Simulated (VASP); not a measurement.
# K2LuCl6 (a cell with a defect) in VASP: further runs

One crystal, K2LuCl6 (a cell with a defect), is run at these levels: PBE; tasks: single point.

Everything below comes from runs of VASP 6.6.1. Logs are shortened: lines on timing, memory, paths and dates and some standing lists are left out, and cuts for length are marked.

## Step 1: The crystal as given

The cell holds a defect, 9 atoms: a = 6.942 Å, b = 6.964 Å, c = 6.963 Å, α = 60.04°, β = 60.18°, γ = 90.09°.

The cell was built by a generator and needn't be a form met in nature.

## Step 2: Single point, PBE

Contents of INCAR:

```
PREC     = Accurate       # precision mode
ENCUT    = 520            # plane-wave cutoff, eV
EDIFF    = 1E-6           # SCF threshold, eV
ISMEAR   = -1             # smearing method
SIGMA    = 0.1            # smearing width, eV
LREAL    = F              # projectors in reciprocal space
LASPH    = T              # aspherical terms in the spheres
NELM     = 100            # most SCF steps
ALGO     = Fast           # electronic algorithm
ISIF     = 2              # what is computed and relaxed
LWAVE    = F              # write WAVECAR
LCHARG   = T              # write CHGCAR
GGA      = PE             # functional
LELF     = T              # ELF
LVHAR    = T            
NBANDS   = 52             # bands
```

Contents of KPOINTS:

```
regular mesh
0
Gamma
  3 3 3
```

Contents of POSCAR:

```
K2LuCl6
1.0
   -0.0054870000      6.9419900000      0.0018430000
    6.9641380000     -0.0054870000     -0.0006110000
    3.4797570000      3.4669480000     -4.9354570000
Lu K Cl
1 2 6
Direct
   -0.0097619731      0.9963821622      0.0056905002
    0.2370562534      0.7110029103      0.5240228963
    0.7648641264      0.2769679818      0.4880908530
    0.2918093213      0.2571098382      0.4758679309
    0.7450707717      0.7458518035      0.5268696394
    0.2596261750      0.2661966831      0.9767992802
    0.2597751914      0.7531189166      0.9714840206
    0.7455760854      0.7295212008      0.0044114171
    0.7564922517      0.2745696099     -0.0114527483
```

Potentials or basis: VASP PAW PBE potentials, release 64 (Lu, K_sv, Cl).

Run with:

```bash
$ cat potpaw_PBE.64/Lu/POTCAR potpaw_PBE.64/K_sv/POTCAR potpaw_PBE.64/Cl/POTCAR > POTCAR
$ mpirun -np 1 vasp_std > vasp.out
```

OUTCAR:

```text
PREC = Accurate
   ENCUT = 520
   EDIFF = 1E-6
   ISMEAR = -1
   LREAL = F
   LASPH = T
   NELM = 100
   ISIF = 2
   GGA = PE

 ion  position               nearest neighbor table
   1  0.990  0.996  0.006-   6 2.51   8 2.52   9 2.52   7 2.53   5 2.58   4 2.63
   2  0.237  0.711  0.524-   9 3.20   6 3.21
   3  0.765  0.277  0.488-
   4  0.292  0.257  0.476-   1 2.63
   5  0.745  0.746  0.527-   1 2.58
   6  0.260  0.266  0.977-   1 2.51   2 3.21
   7  0.260  0.753  0.971-   1 2.53
   8  0.746  0.730  0.004-   1 2.52
   9  0.756  0.275  0.989-   1 2.52   2 3.20

  LATTYP: Found a triclinic cell.
 ALAT       =     6.9713538091
 B/A-ratio  =     0.9989652482
 C/A-ratio  =     0.9957882792
 COS(alpha) =     0.0015783232
 COS(beta)  =     0.4990574904
 COS(gamma) =     0.5003926264

  Lattice vectors:

 A1 = (   3.4852440000,  -3.4750420000,  -4.9373000000)
 A2 = (   6.9641380000,  -0.0054870000,  -0.0006110000)
 A3 = (   0.0054870000,  -6.9419900000,  -0.0018430000)

Analysis of symmetry for initial positions (statically):
=====================================================================
 Subroutine PRICEL returns:
 Original cell was already a primitive cell.

 Routine SETGRP: Setting up the symmetry group for a
 triclinic supercell.

 Subroutine GETGRP returns: Found  1 space group operations
 (whereof  1 operations were pure point group operations)
 out of a pool of  2 trial point group operations.

The static configuration has the point symmetry C_1 .

Analysis of symmetry for dynamics (positions and initial velocities):
=====================================================================
 Subroutine PRICEL returns:
 Original cell was already a primitive cell.

 Routine SETGRP: Setting up the symmetry group for a
 triclinic supercell.

 Subroutine GETGRP returns: Found  1 space group operations
 (whereof  1 operations were pure point group operations)
 out of a pool of  2 trial point group operations.

The dynamic configuration has the point symmetry C_1 .

 Subroutine INISYM returns: Found  1 space group operations
 (whereof  1 operations are pure point group operations),
 and found     1 'primitive' translations

----------------------------------------------------------------------------------------

                                     Primitive cell

  volume of cell :     238.6342

  direct lattice vectors                    reciprocal lattice vectors
    -0.005487000  6.941990000  0.001843000     0.000122360  0.144024128  0.101257076
     6.964138000 -0.005487000 -0.000611000     0.143601746  0.000086608  0.101307629
     3.479757000  3.466948000 -4.935457000    -0.000017732  0.000053771 -0.202590212

  length of vectors
     6.941992413  6.964140188  6.963273154     0.176056695  0.175740446  0.202590220

  position of ions in fractional coordinates (direct lattice)
     0.990238027  0.996382162  0.005690500
     0.237056253  0.711002910  0.524022896
     0.764864126  0.276967982  0.488090853
     0.291809321  0.257109838  0.475867931
     0.745070772  0.745851804  0.526869639
     0.259626175  0.266196683  0.976799280
     0.259775191  0.753118917  0.971484021
     0.745576085  0.729521201  0.004411417
     0.756492252  0.274569610  0.988547252

  ion indices of the primitive-cell ions
   primitive index   ion index
                 1           1
                 2           2
                 3           3
                 4           4
                 5           5
                 6           6
                 7           7
                 8           8
                 9           9

----------------------------------------------------------------------------------------

 KPOINTS: regular mesh

Automatic generation of k-mesh.
 Grid dimensions read from file:
 generate k-points for:    3    3    3

 Generating k-lattice:

  Cartesian coordinates                     Fractional coordinates (reciprocal lattice)
     0.000040787  0.048008043  0.033752359     0.333333333  0.000000000  0.000000000
     0.047867249  0.000028869  0.033769210     0.000000000  0.333333333  0.000000000
    -0.000005911  0.000017924 -0.067530071     0.000000000  0.000000000  0.333333333

  Length of vectors
     0.058685565  0.058580149  0.067530073

  Shift w.r.t. Gamma in fractional coordinates (k-lattice)
     0.000000000  0.000000000  0.000000000

 Subroutine IBZKPT returns following result:
 ===========================================

 Found     14 irreducible k-points:

 Following reciprocal coordinates:
            Coordinates               Weight
  0.000000  0.000000  0.000000      1.000000
  0.333333  0.000000  0.000000      2.000000
  0.000000  0.333333  0.000000      2.000000
  0.333333  0.333333  0.000000      2.000000
 -0.333333  0.333333 -0.000000      2.000000
 -0.000000  0.000000  0.333333      2.000000
  0.333333  0.000000  0.333333      2.000000
 -0.333333 -0.000000  0.333333      2.000000
 -0.000000  0.333333  0.333333      2.000000
  0.333333  0.333333  0.333333      2.000000
 -0.333333  0.333333  0.333333      2.000000
 -0.000000 -0.333333  0.333333      2.000000
  0.333333 -0.333333  0.333333      2.000000
 -0.333333 -0.333333  0.333333      2.000000
   k-points           NKPTS =     14   k-points in BZ     NKDIM =     14   number of bands    NBANDS=     52
   number of dos      NEDOS =    301   number of ions     NIONS =      9
   total plane-waves  NPLWV = 157464
   dimension x,y,z NGX =    54 NGY =   54 NGZ =   54
   dimension x,y,z NGXF=   108 NGYF=  108 NGZF=  108
   ions per type =               1   2   6
   NGX,Y,Z   is equivalent  to a cutoff of  12.93, 12.89, 12.89 a.u.
   NGXF,Y,Z  is equivalent  to a cutoff of  25.86, 25.78, 25.78 a.u.
 SYSTEM =  unknown system
   PREC   = accura    normal or accurate (medium, high low for compatibility)
   ISTART =      0    job   : 0-new  1-cont  2-samecut
   ICHARG =      2    charge: 1-file 2-atom 10-const
   ISPIN  =      1    spin polarized calculation?
   LNONCOLLINEAR =      F non collinear calculations
   LSORBIT =      F    spin-orbit coupling
   LASPH  =      T    aspherical Exc in radial PAW
   ENCUT  =  520.0 eV  38.22 Ry    6.18 a.u.  12.91 12.95 12.95*2*pi/ulx,y,z
   NELM   =    100;   NELMIN=  2; NELMDL= -5     # of ELM steps
   EDIFF  = 0.1E-05   stopping-criterion for ELM
   LREAL  =      F    real-space projection
   EDIFFG = 0.1E-04   stopping-criterion for IOM
   NSW    =      0    number of steps for IOM
   IBRION =     -1    ionic relax: 0-MD 1-quasi-New 2-CG
   NFREE  =      0    steps in history (QN), initial steepest desc. (CG)
   ISIF   =      2    stress and relaxation
   ISYM   =      2    0-nonsym 1-usesym 2-fastsym
   POTIM  = 0.5000    time-step for ionic-motion
   TEBEG  =    0.0;   TEEND  =   0.0 temperature during run
   PSTRESS=    0.0 pullay stress
   NELECT =      85.0000    total number of electrons
   NUPDOWN=      -1.0000    fix difference up-down
   EMIN   =  10.00;   EMAX   =-10.00  energy-range for DOS
   EFERMI =   0.00;   METHOD = LEGACY
   ISMEAR =    -1;   SIGMA  =   0.10  broadening in eV -4-tet -1-fermi 0-gaus
   EFERMI_NEDOS =   21; number of points for ismear=-14 and -15
   IALGO  =     68    algorithm
   IMIX   =      4    mixing-type and parameters
     AMIX     =   0.40;   BMIX     =  1.00
     AMIX_MAG =   1.60;   BMIX_MAG =  1.00
  volume/ion in A,a.u.               =      26.51       178.93
  Fermi-wavevector in a.u.,A,eV,Ry     =   1.160478  2.192986 18.323093  1.346709
  Thomas-Fermi vector in A             =   2.297060
   LORBIT       =      0    0 simple, 1 ext, 2 COOP (PROOUT), +10 PAW based schemes
   GGA     = PE    functional components
   LHFCALC =     F    Hartree Fock is set to
   AEXX    =    0.0000 exact exchange contribution
   IVDW    =     0    specifies the selected vdW correction
   LEPSILON=     F    determine dielectric tensor
   LRPA    =     F    only Hartree local field effects (RPA)
 non-spin polarized calculation
 RMM-DIIS sequential band-by-band and
  energy-cutoff  :      520.00
  volume of cell :      238.63
 maximum number of plane-waves:      6438
 NGX is ok and might be reduce to    54
   NGX = 25   NGY = 25   NGZ = 25

 number of electron      84.9999999 magnetization

 Free energy of the ion-electron system (eV)
  ---------------------------------------------------
  ext. energy  EPLUGINS =         0.00000000
  ---------------------------------------------------
  free energy    TOTEN  =       -33.32483628 eV

  energy without entropy =      -33.07920222  energy(sigma->0) =      -33.20201925

 E-fermi :  -0.2710     XC(G=0):  -8.5072

 val. band max:       -0.2888778928   @ k =   0.0000   0.0000   0.0000
 cond. band min:      -0.2677830643   @ k =   0.0000   0.0000   0.0000
 fundamental gap:      0.0210948285
 Fermi energy:        -0.2709877579

 k-point     1 :       0.0000    0.0000    0.0000
  band No.  band energies     occupation
      1     -54.2090      2.00000
      2     -28.2517      2.00000
      3     -28.1986      2.00000
      4     -24.9841      2.00000
      5     -24.9733      2.00000
      6     -24.9525      2.00000
[... 44 lines left out ...]
     51       7.3291      0.00000
     52       7.5450      0.00000

 k-point     2 :       0.3333    0.0000    0.0000
  band No.  band energies     occupation
      1     -54.2090      2.00000
      2     -28.2516      2.00000
      3     -28.1986      2.00000
      4     -24.9841      2.00000
      5     -24.9733      2.00000
      6     -24.9526      2.00000
[... 44 lines left out ...]
     51       7.8189      0.00000
     52       8.0638      0.00000

 k-point     3 :       0.0000    0.3333    0.0000
  band No.  band energies     occupation
      1     -54.2090      2.00000
      2     -28.2517      2.00000
      3     -28.1986      2.00000
      4     -24.9841      2.00000
      5     -24.9734      2.00000
      6     -24.9526      2.00000
[... 44 lines left out ...]
     51       7.8143      0.00000
     52       8.0936      0.00000
[... 496 lines left out ...]
 k-point    13 :       0.3333   -0.3333    0.3333
  band No.  band energies     occupation
      1     -54.2090      2.00000
      2     -28.2516      2.00000
      3     -28.1986      2.00000
      4     -24.9841      2.00000
      5     -24.9734      2.00000
      6     -24.9526      2.00000
[... 44 lines left out ...]
     51       8.2576      0.00000
     52       8.4256      0.00000

 k-point    14 :      -0.3333   -0.3333    0.3333
  band No.  band energies     occupation
      1     -54.2090      2.00000
      2     -28.2516      2.00000
      3     -28.1986      2.00000
      4     -24.9841      2.00000
      5     -24.9734      2.00000
      6     -24.9526      2.00000
[... 44 lines left out ...]
     51       8.1252      0.00000
     52       8.3569      0.00000

------------------------ aborting loop because EDIFF is reached ----------------------------------------

  FORCE on cell =-STRESS in cart. coord.  units (eV):
  Direction    XX          YY          ZZ          XY          YZ          ZX
  --------------------------------------------------------------------------------------
  -------------------------------------------------------------------------------------
  Total        4.4452556      4.5296841      2.1640773      0.1813889     -0.2398493      0.5368914
  in kB       29.8452143     30.4120625     14.5295022      1.2178353     -1.6103354      3.6046609
  external PRESSURE =      24.9289263 kB  Pullay stress =       0.0000000 kB

 VOLUME and BASIS-vectors are now :
 -----------------------------------------------------------------------------
  energy-cutoff  :      520.00
  volume of cell :      238.63
      direct lattice vectors                 reciprocal lattice vectors
    -0.005487000  6.941990000  0.001843000     0.000122360  0.144024128  0.101257076
     6.964138000 -0.005487000 -0.000611000     0.143601746  0.000086608  0.101307629
     3.479757000  3.466948000 -4.935457000    -0.000017732  0.000053771 -0.202590212

 POSITION                                       TOTAL-FORCE (eV/Angst)
 -----------------------------------------------------------------------------------
      6.95331      6.88848     -0.02687        -0.037567      0.069981      0.094985
      6.77369      3.45850     -2.58629         0.156749      0.012731      0.145901
      3.62308      7.00035     -2.40771        -0.115882     -0.010779     -0.044532
      3.44485      3.67414     -2.34825        -0.008666     -0.438312     -0.324754
      7.02350      6.99481     -2.59942        -0.070249     -0.027090      0.551782
      5.25143      5.18737     -4.82064         0.171520      0.390928     -0.195804
      8.62393      5.16731     -4.79470        -0.080279      0.245596     -0.281475
      5.09175      5.18707     -0.02084         0.302663     -0.111385      0.027989
      5.34789      8.67730     -4.87771        -0.318288     -0.131669      0.025908
 -----------------------------------------------------------------------------------
    total drift:                               -0.000170      0.000699      0.000453

  FREE ENERGIE OF THE ION-ELECTRON SYSTEM (eV)
  ---------------------------------------------------
  free  energy   TOTEN  =       -33.3248362846 eV

  energy  without entropy=      -33.0792022239  energy(sigma->0) =      -33.20201925
```

Wall time 16 min (1 thread of Intel Xeon 6975P-C (Granite Rapids), shared host); peak memory 0.49 GiB.

Results:

- Free energy: -33.3248 eV
- Pressure: 2.5 GPa
- Largest force: 0.557 eV/Å
- Band gap on the k mesh: none (metal or under the smearing width)

Forces on the atoms (eV/Å):
```
Lu  -0.038  0.070  0.095
K    0.157  0.013  0.146
K   -0.116 -0.011 -0.045
Cl  -0.009 -0.438 -0.325
Cl  -0.070 -0.027  0.552
Cl   0.172  0.391 -0.196
Cl  -0.080  0.246 -0.281
Cl   0.303 -0.111  0.028
Cl  -0.318 -0.132  0.026
```

Stress tensor (GPa, compression positive):
```
 2.98  0.12  0.36
 0.12  3.04 -0.16
 0.36 -0.16  1.45
```

Caveat: the k mesh is coarse (spacing up to 0.42 Å⁻¹), so the values aren't converged; an odd number of electrons without spin polarisation forces a metal; a magnetic or distorted state may lie lower. Spin-orbit coupling is left out, which matters for the levels of Lu.

## Step 3: Single point, PBE

Contents of INCAR:

```
SYSTEM = K2LuCl6
ALGO = Fast ; EDIFF = 1E-6
ENCUT = 520 ; GGA = PE
ISIF = 2 ; ISMEAR = -1
LASPH = .True. ; LCHARG = .False.
LREAL = .False. ; LWAVE = .False.
NBANDS = 52 ; NELM = 100
PREC = Accurate ; SIGMA = 0.1
```

Contents of KPOINTS:

```
k-points
0
Gamma
  3 3 3
  0 0 0
```

Contents of POSCAR:

```
K2LuCl6
1.0
   -0.0054870000      6.9419900000      0.0018430000
    6.9641380000     -0.0054870000     -0.0006110000
    3.4797570000      3.4669480000     -4.9354570000
Lu K Cl
1 2 6
Direct
   -0.0211813738      0.9972329665      0.0106236673
    0.2358959903      0.6881456201      0.5341595113
    0.7724847542      0.2935411003      0.4821353597
    0.3215509240      0.2583117090      0.4611525923
    0.7427830106      0.7436223614      0.5483552173
    0.2688566685      0.2767076945      0.9674959045
    0.2652097908      0.7418015651      0.9581691302
    0.7400106569      0.7177132055      0.0054741267
    0.7691745500      0.2909427339     -0.0256270447
```

Potentials or basis: VASP PAW PBE potentials, release 64 (Lu, K_sv, Cl).

Run with:

```bash
$ cat potpaw_PBE.64/Lu/POTCAR potpaw_PBE.64/K_sv/POTCAR potpaw_PBE.64/Cl/POTCAR > POTCAR
$ mpirun -np 1 vasp_std > vasp.out
```

It took 18 min on 1 thread of Intel Xeon 6975P-C (Granite Rapids), shared host; peak memory 0.49 GiB.

It converged, with:

```
Free energy            : -32.7940 eV
Pressure               : 1.7 GPa
Largest force          : 1.562 eV/Å
Band gap on the k mesh : none (metal or under the smearing width)
```

Forces on the atoms (eV/Å):
```
Lu  -0.386  0.826  0.106
K    0.313  0.018  0.329
K   -0.193 -0.001 -0.078
Cl  -0.034 -0.695 -0.984
Cl  -0.175 -0.143  1.545
Cl  -0.501  0.010 -0.358
Cl   0.681 -0.339 -0.486
Cl   1.107  0.373 -0.038
Cl  -0.813 -0.048 -0.037
```

Stress tensor (GPa, compression positive):
```
 2.10 -0.14  0.77
-0.14  2.38 -0.26
 0.77 -0.26  0.62
```

Levels at points of the mesh, in eV from the Fermi level:
| k point | band 41 | band 42 | band 43 | band 44 | band 45 | band 46 |
| --- | --- | --- | --- | --- | --- | --- |
| (0.00, 0.00, 0.00) | -0.05 | -0.01 | 0.04 | 4.86 | 5.02 | 5.05 |

Caveat: the k mesh is coarse (spacing up to 0.42 Å⁻¹), so the values aren't converged; an odd number of electrons without spin polarisation forces a metal; a magnetic or distorted state may lie lower.

[end of part 1 of 2]
